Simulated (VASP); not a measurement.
Method: optB88-vdW, VASP's PBE PAW potentials (set 64) (plane waves; VASP).

VASP ran on this input.

File KPOINTS:
```
Automatic mesh
0
Gamma
12 12 12
0 0 0
```

INCAR:
```
SYSTEM = As
PREC = Accurate; ENCUT = 520; LREAL = F
LASPH = T
EDIFF = 1E-7; NELM = 100; ALGO = Normal
LMAXMIX = 4
ISMEAR = 1; SIGMA = 0.1
GGA = BO; LUSE_VDW = T; AGGAC = 0.0
PARAM1 = 0.1833333333; PARAM2 = 0.22
IBRION = 2; NSW = 30; ISIF = 4
EDIFFG = -0.01
LWAVE = F; LCHARG = F
```

**POSCAR**
```
As
1
    3.8021917454    -1.9338840456     0.0050439995
    3.8021917454     1.9338840456     0.0050439995
    2.8143267379     0.0000000000     3.2056447226
As
2
Direct
  0.2269025727   0.2269025727   0.2269025727
  0.7730974273   0.7730974273   0.7730974273
```

POTCAR, in this order: As (PBE.64 set). Program: vasp_std.

The run wrote:

File OUTCAR:
```
 ion  position               nearest neighbor table
   1  0.227  0.227  0.227-   2 2.59   2 2.59   2 2.59
   2  0.773  0.773  0.773-   1 2.59   1 2.59   1 2.59
  LATTYP: Found a trigonal (rhomboedric) cell.
 ALAT       =     4.2657467122
 COS(alpha) =     0.5889442352
 Subroutine PRICEL returns:
 Original cell was already a primitive cell.
 Subroutine GETGRP returns: Found 12 space group operations
The static configuration has the point symmetry D_3d.
The dynamic configuration has the point symmetry D_3d.
 Subroutine INISYM returns: Found 12 space group operations
 Subroutine IBZKPT returns following result:
 Found    189 irreducible k-points:

 Following reciprocal coordinates:
            Coordinates               Weight
  0.000000  0.000000  0.000000      1.000000
  0.083333 -0.000000  0.000000      6.000000
  0.166667  0.000000  0.000000      6.000000
  0.250000  0.000000  0.000000      6.000000
  0.333333  0.000000 -0.000000      6.000000
  0.416667 -0.000000 -0.000000      6.000000
  0.500000  0.000000  0.000000      3.000000
  0.083333  0.083333  0.000000      6.000000
...
```

OSZICAR:
```
       N       E                     dE             d eps       ncg     rms          rms(c)
DAV:   1     0.355721661291E+02    0.35572E+02   -0.42768E+03  3402   0.916E+02
DAV:   2    -0.482078981590E+01   -0.40393E+02   -0.39502E+02  5429   0.122E+02
DAV:   3    -0.618410992709E+01   -0.13633E+01   -0.13582E+01  3972   0.276E+01
DAV:   4    -0.619198827898E+01   -0.78784E-02   -0.78707E-02  4091   0.226E+00
DAV:   5    -0.619201486724E+01   -0.26588E-04   -0.26587E-04  3865   0.124E-01    0.274E+00
DAV:   6    -0.618178736855E+01    0.10227E-01   -0.12709E-02  3670   0.826E-01    0.166E+00
DAV:   7    -0.617928405248E+01    0.25033E-02   -0.25393E-02  3654   0.120E+00    0.100E-01
DAV:   8    -0.617936461198E+01   -0.80559E-04   -0.75992E-04  3492   0.219E-01    0.417E-02
DAV:   9    -0.617940769130E+01   -0.43079E-04   -0.86455E-05  3788   0.839E-02    0.169E-02
DAV:  10    -0.617940760906E+01    0.82235E-07   -0.50744E-06  3856   0.154E-02    0.593E-03
DAV:  11    -0.617940768250E+01   -0.73442E-07   -0.10343E-06  3485   0.958E-03    0.152E-03
DAV:  12    -0.617940775583E+01   -0.73327E-07   -0.71513E-08  1945   0.182E-03
   1 F= -.61794078E+01 E0= -.61794253E+01  d E =-.617941E+01
       N       E                     dE             d eps       ncg     rms          rms(c)
DAV:   1    -0.618167497110E+01   -0.22673E-02   -0.10935E-01  3425   0.201E+00    0.770E-02
DAV:   2    -0.618195364008E+01   -0.27867E-03   -0.35115E-03  3755   0.440E-01    0.441E-02
DAV:   3    -0.618193153631E+01    0.22104E-04   -0.72546E-05  3825   0.565E-02    0.184E-02
DAV:   4    -0.618193320412E+01   -0.16678E-05   -0.19642E-05  3765   0.305E-02    0.540E-03
DAV:   5    -0.618193363733E+01   -0.43321E-06   -0.21195E-06  3515   0.105E-02    0.864E-04
DAV:   6    -0.618193368184E+01   -0.44511E-07   -0.10318E-07  1932   0.277E-03
   2 F= -.61819337E+01 E0= -.61819549E+01  d E =-.252593E-02
       N       E                     dE             d eps       ncg     rms          rms(c)
DAV:   1    -0.618245921464E+01   -0.52558E-03   -0.66314E-02  3428   0.157E+00    0.601E-02
DAV:   2    -0.618262588251E+01   -0.16667E-03   -0.21270E-03  3742   0.342E-01    0.345E-02
DAV:   3    -0.618261193602E+01    0.13946E-04   -0.47153E-05  3840   0.452E-02    0.141E-02
DAV:   4    -0.618261320489E+01   -0.12689E-05   -0.12032E-05  3775   0.239E-02    0.436E-03
DAV:   5    -0.618261352782E+01   -0.32293E-06   -0.12994E-06  3508   0.817E-03    0.698E-04
DAV:   6    -0.618261356231E+01   -0.34492E-07   -0.65675E-08  1774   0.220E-03
   3 F= -.61826136E+01 E0= -.61826363E+01  d E =-.320581E-02
       N       E                     dE             d eps       ncg     rms          rms(c)
DAV:   1    -0.618395941537E+01   -0.13459E-02   -0.50472E-02  3445   0.133E+00    0.108E-01
DAV:   2    -0.618369763461E+01    0.26178E-03   -0.17784E-03  3548   0.292E-01    0.566E-02
DAV:   3    -0.618358261311E+01    0.11502E-03   -0.51607E-04  4340   0.135E-01    0.160E-02
DAV:   4    -0.618358490387E+01   -0.22908E-05   -0.32427E-05  3519   0.455E-02    0.714E-03
DAV:   5    -0.618358515411E+01   -0.25023E-06   -0.41433E-06  3774   0.151E-02    0.114E-03
DAV:   6    -0.618358518400E+01   -0.29890E-07   -0.28029E-07  3408   0.418E-03
   4 F= -.61835852E+01 E0= -.61835756E+01  d E =-.971622E-03
       N       E                     dE             d eps       ncg     rms          rms(c)
DAV:   1    -0.618553764165E+01   -0.19525E-02   -0.15809E-01  3446   0.235E+00    0.192E-01
DAV:   2    -0.618468870983E+01    0.84893E-03   -0.56440E-03  3540   0.519E-01    0.100E-01
DAV:   3    -0.618431904199E+01    0.36967E-03   -0.16440E-03  4344   0.241E-01    0.288E-02
DAV:   4    -0.618432599266E+01   -0.69507E-05   -0.10202E-04  3513   0.806E-02    0.126E-02
DAV:   5    -0.618432662754E+01   -0.63488E-06   -0.12917E-05  3771   0.268E-02    0.203E-03
DAV:   6    -0.618432672627E+01   -0.98728E-07   -0.86202E-07  3533   0.734E-03
   5 F= -.61843267E+01 E0= -.61843126E+01  d E =-.171316E-02
       N       E                     dE             d eps       ncg     rms          rms(c)
DAV:   1    -0.618435281748E+01   -0.26190E-04   -0.21538E-03  3444   0.274E-01    0.223E-02
DAV:   2    -0.618434136142E+01    0.11456E-04   -0.76303E-05  3532   0.604E-02    0.117E-02
DAV:   3    -0.618433643095E+01    0.49305E-05   -0.22604E-05  4337   0.283E-02    0.334E-03
DAV:   4    -0.618433653900E+01   -0.10805E-06   -0.14098E-06  3510   0.948E-03    0.148E-03
DAV:   5    -0.618433656151E+01   -0.22509E-07   -0.16662E-07  1981   0.313E-03
   6 F= -.61843366E+01 E0= -.61843256E+01  d E =-.172300E-02
       N       E                     dE             d eps       ncg     rms          rms(c)
DAV:   1    -0.618433764201E+01   -0.11030E-05   -0.17875E-04  3444   0.790E-02    0.638E-03
DAV:   2    -0.618433675068E+01    0.89133E-06   -0.64101E-06  3534   0.175E-02    0.335E-03
DAV:   3    -0.618433638964E+01    0.36104E-06   -0.18810E-06  4332   0.822E-03    0.980E-04
DAV:   4    -0.618433640309E+01   -0.13455E-07   -0.11394E-07  1829   0.277E-03
   7 F= -.61843364E+01 E0= -.61843264E+01  d E =-.172284E-02
       N       E                     dE             d eps       ncg     rms          rms(c)
DAV:   1    -0.618434406520E+01   -0.76756E-05   -0.28261E-03  3425   0.321E-01    0.132E-02
DAV:   2    -0.618435087019E+01   -0.68050E-05   -0.92433E-05  3613   0.711E-02    0.761E-03
DAV:   3    -0.618435031204E+01    0.55815E-06   -0.33131E-06  3842   0.116E-02    0.266E-03
DAV:   4    -0.618435053170E+01   -0.21966E-06   -0.53752E-07  3569   0.525E-03    0.106E-03
DAV:   5    -0.618435058878E+01   -0.57076E-07   -0.66556E-08  1738   0.181E-03
   8 F= -.61843506E+01 E0= -.61843410E+01  d E =-.141857E-04
```

File OUTCAR:
```
------------------------ aborting loop because EDIFF is reached ----------------------------------------
  FORCE on cell =-STRESS in cart. coord.  units (eV):
  Direction    XX          YY          ZZ          XY          YZ          ZX
  --------------------------------------------------------------------------------------
  Total       -0.2100684     -0.2078333     -0.2080462      0.0000000      0.0000000     -0.0006898
  in kB       -7.1477194     -7.0716690     -7.0789135      0.0000000      0.0000000     -0.0234725
  external PRESSURE =      -7.0994340 kB  Pullay stress =       0.0000000 kB
  volume of cell :       47.09
      direct lattice vectors                 reciprocal lattice vectors
     3.875459398 -1.912835339  0.040376229     0.130243630 -0.261392076 -0.117740035
     3.875459398  1.912835339  0.040376229     0.130243630  0.261392076 -0.117740035
     2.898346484 -0.000000000  3.206141105    -0.003280421  0.000000000  0.314866927
 POSITION                                       TOTAL-FORCE (eV/Angst)
 -----------------------------------------------------------------------------------
      2.39965     -0.00000      0.74065         0.003061     -0.000000      0.000945
      8.24961     -0.00000      2.54624        -0.003061      0.000000     -0.000945
 -----------------------------------------------------------------------------------
    total drift:                                0.000000      0.000000     -0.000000
  FREE ENERGIE OF THE ION-ELECTRON SYSTEM (eV)
  ---------------------------------------------------
  free  energy   TOTEN  =        -6.1843505888 eV

  energy  without entropy=       -6.1843218283  energy(sigma->0) =       -6.18434100

 reached required accuracy - stopping structural energy minimisation
```
(Selected blocks of OUTCAR.)

File CONTCAR:
```
As
   1.00000000000000
     3.8754593982279655   -1.9128353385001953    0.0403762287960145
     3.8754593982279655    1.9128353385001953    0.0403762287960145
     2.8983464839757205   -0.0000000000000000    3.2061411048328057
  As
     2
Direct
     0.2253352046699139    0.2253352046699139    0.2253352046805484
     0.7746647953300861    0.7746647953300861    0.7746647953194516
```

### OUTCAR
```
 val. band max:        4.4477205896   @ k =   0.4167   0.3333   0.3333

 cond. band min:       4.4770930692   @ k =  -0.4167   0.5000   0.4167


 Fermi energy:         4.4719557078

 k-point     1 :       0.0000    0.0000    0.0000
  band No.  band energies     occupation
      1      -9.9537      2.00000
      2      -2.0013      2.00000
      3       2.0085      2.00000
      4       2.6728      2.00000
      5       2.6728      2.00000
      6       5.9646     -0.00000
      7       7.1191      0.00000
      8       7.1191      0.00000
      9      11.6380      0.00000

 k-point     2 :       0.0833   -0.0000    0.0000
  band No.  band energies     occupation
      1      -9.8678      2.00000
      2      -2.2230      2.00000
      3       2.0628      2.00000
      4       2.5104      2.00000
      5       2.5965      2.00000
      6       6.1725     -0.00000
      7       6.9252      0.00000
      8       7.0823      0.00000
      9      10.9846      0.00000

 k-point     3 :       0.1667    0.0000    0.0000
  band No.  band energies     occupation
      1      -9.6118      2.00000
      2      -2.8401      2.00000
      3       1.9328      2.00000
      4       2.4054      2.00000
      5       2.5346      2.00000
      6       6.0617     -0.00000
      7       6.7643      0.00000
      8       6.9220      0.00000
      9      10.4249      0.00000

 k-point     4 :       0.2500    0.0000    0.0000
  band No.  band energies     occupation
      1      -9.1922      2.00000
      2      -3.7278      2.00000
      3       1.6957      2.00000
      4       2.1767      2.00000
      5       2.8668      2.00000
      6       5.4590     -0.00000
      7       6.4182     -0.00000
      8       6.6338      0.00000
      9      10.7076      0.00000

 k-point     5 :       0.3333    0.0000   -0.0000
  band No.  band energies     occupation
      1      -8.6246      2.00000
      2      -4.7330      2.00000
      3       1.5909      2.00000
...
```

This is elemental arsenic in the A7 structure. The run is metallic: the "val. band max" and "cond. band min" lines give the mesh levels on either side of the Fermi energy, not the edges of a gap. This cell is one point of a volume scan, at 1.03 of the reference volume. Symmetry was kept, so distortions that lower it aren't found.
